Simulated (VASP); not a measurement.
**VASP 6.6.1 run: AgF**

INCAR

```
LDAUTYPE = 2
LASPH = .TRUE.
NELM = 64
LDAUU = 2.0 0
EDIFF = 1E-8
NBANDS = 16
GGA = RE
LDAU = .TRUE.
IBRION = -1
LDAUL = 2 -1
LCHARG = .FALSE.
ENCUT = 520
PREC = Accurate
NSW = 0
ISIF = 2
LWAVE = .FALSE.
LMAXMIX = 4
SIGMA = 0.02
ISMEAR = -1
LDAUJ = 0 0
LREAL = .FALSE.
```

KPOINTS

```
KPOINTS created by Atomic Simulation Environment
0
Gamma
8 8 8
0 0 0
```

POSCAR

```
Ag F
 1.0000000000000000
    -0.0066854537000000    2.6741814775999999    2.6741814775999999
     2.6741814775999999   -0.0066854537000000    2.6741814775999999
     2.6674960239000001    2.6674960239000001    0.0000000000000000
 Ag  F
   1   1
Cartesian
  0.0000000000000000  0.0000000000000000 -0.0055501673594048
  1.3337480119500000  1.3337480119500000  1.3426409061594049
```

The recommended PBE PAW datasets give the neutral cell 18 valence electrons.

Command

```
mpirun -np 1 vasp_std
```

OSZICAR

```
N       E                     dE             d eps       ncg     rms          rms(c)
DAV:   1     0.101893233116E+03    0.10189E+03   -0.95086E+03  3144   0.103E+03
DAV:   2    -0.333938943953E+01   -0.10523E+03   -0.96583E+02  3560   0.248E+02
DAV:   3    -0.612690277652E+01   -0.27875E+01   -0.27830E+01  3616   0.424E+01
DAV:   4    -0.613895586002E+01   -0.12053E-01   -0.12053E-01  3896   0.295E+00
DAV:   5    -0.613905097208E+01   -0.95112E-04   -0.95112E-04  3848   0.263E-01    0.688E+00
DAV:   6    -0.525572503878E+01    0.88333E+00   -0.23292E+00  3520   0.175E+01    0.383E+00
DAV:   7    -0.523859429922E+01    0.17131E-01   -0.18190E-01  3104   0.523E+00    0.247E+00
DAV:   8    -0.523785073351E+01    0.74357E-03   -0.60555E-02  3128   0.238E+00    0.397E-01
DAV:   9    -0.523719971400E+01    0.65102E-03   -0.48377E-03  3968   0.753E-01    0.902E-02
DAV:  10    -0.523831189067E+01   -0.11122E-02   -0.11299E-03  3080   0.372E-01    0.367E-02
DAV:  11    -0.523833848217E+01   -0.26591E-04   -0.80611E-05  3888   0.951E-02    0.187E-02
DAV:  12    -0.523834962924E+01   -0.11147E-04   -0.64678E-05  3056   0.901E-02    0.162E-02
DAV:  13    -0.523834508148E+01    0.45478E-05   -0.99087E-06  4104   0.461E-02    0.510E-03
DAV:  14    -0.523834508179E+01   -0.31059E-09   -0.22688E-06  3264   0.124E-02    0.111E-03
DAV:  15    -0.523834508198E+01   -0.19872E-09   -0.10509E-08  3416   0.114E-03
   1 F= -.52383451E+01 E0= -.52383451E+01  d E =-.756010E-10
```

Standard output (part)

```
POSCAR found type information on POSCAR AgF
 POSCAR found :  2 types and       2 ions
 LDA part: xc-table for (Slater+PW92), standard interpolation
 POSCAR, INCAR and KPOINTS ok, starting setup
 WAVECAR not read
 entering main loop
```

From OUTCAR

```
k-points           NKPTS =     95   k-points in BZ     NKDIM =     95   number of bands    NBANDS=     16

   NELECT =      18.0000    total number of electrons

   dimension x,y,z NGX =    28 NGY =   28 NGZ =   28
   dimension x,y,z NGXF=    56 NGYF=   56 NGZF=   56

  energy-cutoff  :      520.00
  volume of cell :       38.25
      direct lattice vectors                 reciprocal lattice vectors
    -0.006685454  2.674181478  2.674181478    -0.186506833  0.186506833  0.186973100
     2.674181478 -0.006685454  2.674181478     0.186506833 -0.186506833  0.186973100
     2.667496024  2.667496024  0.000000000     0.187441704  0.187441704 -0.186973100

 k-points in reciprocal lattice and weights: KPOINTS created by Atomic Simulation Env
   0.00000000  0.00000000  0.00000000       0.002
   0.12500000  0.00000000  0.00000000       0.008
   0.25000000  0.00000000  0.00000000       0.008
   0.37500000 -0.00000000  0.00000000       0.008
   0.50000000  0.00000000  0.00000000       0.004
   0.12500000  0.12500000  0.00000000       0.004
   0.25000000  0.12500000  0.00000000       0.008
   0.37500000  0.12500000  0.00000000       0.008
   ...

 E-fermi :   1.3564

 k-point     1 :       0.0000    0.0000    0.0000
  band No.  band energies     occupation
      1     -20.5919      2.00000
      2      -3.1404      2.00000
      3      -3.1260      2.00000
      4      -3.1113      2.00000
      5      -0.6342      2.00000
      6      -0.6340      2.00000
      7       0.9584      2.00000
      8       0.9675      2.00000
      9       0.9764      2.00000
     10       1.7059      0.00000
     11      14.6288      0.00000
     12      14.6752      0.00000
     13      14.7224      0.00000
     14      19.2428      0.00000
     15      19.3766      0.00000
     16      19.4144      0.00000

 k-point     2 :       0.1250    0.0000    0.0000
  band No.  band energies     occupation
      1     -20.5843      2.00000
      2      -3.1455      2.00000
      3      -3.0925      2.00000
      4      -3.0757      2.00000
      5      -0.6429      2.00000
      6      -0.6419      2.00000
      7       0.7102      2.00000
      8       0.9210      2.00000
      9       0.9303      2.00000
     10       2.1838      0.00000
     11      13.2162      0.00000
     12      14.6621      0.00000
     13      14.7128      0.00000
     14      18.1325      0.00000
     15      19.1231      0.00000
     16      19.1620      0.00000

 k-point     3 :       0.2500    0.0000    0.0000
  band No.  band energies     occupation
      1     -20.5655      2.00000
      2      -3.1036      2.00000
      3      -3.0063      2.00000
      4      -2.9934      2.00000
      5      -0.6389      2.00000
      6      -0.6350      2.00000
      7       0.1941      2.00000
      8       0.8089      2.00000
      9       0.8110      2.00000
     10       3.2919      0.00000
     11      10.8745      0.00000
     12      14.5854      0.00000
     13      14.6051      0.00000
     14      17.2637      0.00000
     15      18.8341      0.00000
     16      18.8861      0.00000

 ...

  Total        1.2313288      1.2313288      1.2311548     -0.0167229      0.0000000      0.0000000
  in kB       51.5803999     51.5803999     51.5731119     -0.7005229      0.0000000      0.0000000
  external PRESSURE =      51.5779706 kB  Pullay stress =       0.0000000 kB

 POSITION                                       TOTAL-FORCE (eV/Angst)
 -----------------------------------------------------------------------------------
      2.66750      2.66750      5.34281        -0.000000     -0.000000      0.001013
      1.33375      1.33375      1.34264         0.000000      0.000000     -0.001013
 -----------------------------------------------------------------------------------
    total drift:                               -0.000001     -0.000001      0.000226

  FREE ENERGIE OF THE ION-ELECTRON SYSTEM (eV)
  ---------------------------------------------------
  free  energy   TOTEN  =        -5.2383450820 eV

  energy  without entropy=       -5.2383450819  energy(sigma->0) =       -5.23834508
```

It converged. Results: gap between bands v and c on the k mesh 0.73 eV; least direct gap on the k mesh 0.73 eV; pressure 5.2 GPa. Band v is the last that the valence electrons fill when counted band by band, and c is the next.

On sound settings PBE gives a gap of 0.04 eV on its mesh and a pressure of 2.7 GPa for the intended cell.

The run took about 49 s on one core of a shared host (Intel Xeon Platinum 8488C) and held 0.2 GiB at most.
